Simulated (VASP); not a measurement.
Input:

```
CELL_PARAMETERS angstrom
      1.64453    -2.84841     0.00000
      1.64453     2.84841     0.00000
      0.00000     0.00000    13.79214
ATOMIC_POSITIONS crystal
  Mo 0.33333 0.66667 0.25000
  Mo 0.66667 0.33333 0.75000
  Se 0.33333 0.66667 0.87057
  Se 0.66667 0.33333 0.37057
  Se 0.66667 0.33333 0.12943
  Se 0.33333 0.66667 0.62943
```

Level of theory: MS2 meta-GGA, VASP's PBE PAW potentials (set 64) (plane waves; VASP). Settings: 520 eV cut-off, 9×9×2 Γ-centred mesh, tetrahedra with Blöchl corrections, potentials Mo_sv Se.

The path is coarsely sampled, so an indirect gap can come out somewhat too large.

Task: Tabulate the total density of states (states/eV per cell) against energy (eV; zero at the valence-band maximum or, without a gap, the Fermi level).

Result: 
```
E (eV) | DOS (states/eV)
    -9.96 |  0.00
    -9.34 |  0.00
    -8.71 |  0.00
    -8.08 |  0.00
    -7.46 |  0.00
    -6.94 |  0.00
    -6.31 |  0.00
    -5.68 | ########## 2.57
    -5.06 | ############################ 7.59
    -4.43 | ####### 1.84
    -3.81 | ################### 5.03
    -3.18 | ######################### 6.81
    -2.66 | ############# 3.55
    -2.03 | ############################ 7.49
    -1.41 | ################### 5.18
    -0.78 | ############################ 7.58
    -0.15 | ### 0.80
     0.47 |  0.00
     1.10 |  0.00
     1.73 | ########################## 7.12
     2.35 | ############################## 8.10
     2.87 | ############ 3.31
     3.50 | ## 0.51
     4.13 |  0.00
     4.75 |  0.00
```
Within 2 eV below the valence-band maximum the largest weight inside VASP's projection spheres is Mo d, then Se p.

The compound is MoSe2 in the 2H layered structure. It was relaxed first, which changed the volume by +7 %.
